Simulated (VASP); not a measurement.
Consider the following.

```
CELL_PARAMETERS angstrom
      1.56601    -2.79630     0.00000
      1.56601     2.79630     0.00000
      0.00000     0.00000     5.17331
ATOMIC_POSITIONS crystal
  Zr 0.33333 0.66667 0.25000
  Zr 0.66667 0.33333 0.75000
```

Computed with PBE GGA, VASP's PBE PAW potentials (set 64) (plane waves; VASP 6.6.1). Run with 480 eV cut-off, 12×12×8 Γ-centred mesh, first-order Methfessel-Paxton smearing of 0.10 eV, potentials Zr_sv.

Q: What does the run give for the energy per atom (σ→0), pressure, band gap (on the k-mesh) with the smallest direct gap where there is one?

A: 
The band gap (on the k-mesh) is none (metal, semimetal or under 0.01 eV) and the energy per atom (σ→0) comes out as -8.507 eV/atom. The pressure comes out as 3.18 GPa.

Only differences to runs with the same potentials and settings are physical.

The compound is Zr in the hcp structure. This cell was strained or had an atom moved on purpose.
